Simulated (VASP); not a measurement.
Given:

```
CELL_PARAMETERS angstrom
      0.00000     2.57000     2.57000
      2.57000     0.00000     2.57000
      2.57000     2.57000     0.00000
ATOMIC_POSITIONS crystal
  Eu 0.00000 0.00000 0.00000
  O  0.50000 0.50000 0.50000
```

Computed with MS2 meta-GGA, VASP's PBE PAW potentials (set 64) (plane waves; VASP). Numerical set-up: 520 eV cut-off, 8×8×8 Γ-centred mesh, Gaussian smearing of 0.050 eV, potentials Eu_2 O.

The 4f electrons are frozen in the core of the lanthanide potential, so 4f levels, which can set the real gap, and their magnetism are missing. Energy and stress use the plane-wave basis of the starting cell.

Task: The ions, cell shape and volume are relaxed. Give the cell that the relaxation ends in.

Result: 
```
CELL_PARAMETERS angstrom
      0.00000     2.44940     2.44940
      2.44940     0.00000     2.44940
      2.44940     2.44940     0.00000
ATOMIC_POSITIONS crystal
  Eu 0.00000 0.00000 0.00000
  O  0.50000 0.50000 0.50000
```
Space group Fm-3m (225), at a tolerance of 0.03 Å.

Task: How do energy and volume change from the first to the last step?

Result: The energy (σ→0) changes by -105.7 meV/atom and the volume by -13.4 %, in 6 ionic steps.

| step | E(σ→0) (eV) | max force (eV/Å) | pressure (GPa) | volume (Å³) |
|---|---|---|---|---|
| 1 | -3.5032 | 0.000 | -13.08 | 33.95 |
| 2 | -3.6651 | 0.000 | 9.39 | 27.59 |
| 3 | -3.7146 | 0.000 | -0.12 | 29.42 |
| 4 | -3.7145 | 0.000 | 0.26 | 29.33 |
| 5 | -3.7146 | 0.000 | -0.15 | 29.43 |
| 6 | -3.7146 | 0.000 | -0.01 | 29.39 |

The compound is EuO in the rock salt structure. This run relaxes it. Symmetry was kept, so distortions that lower it aren't found.
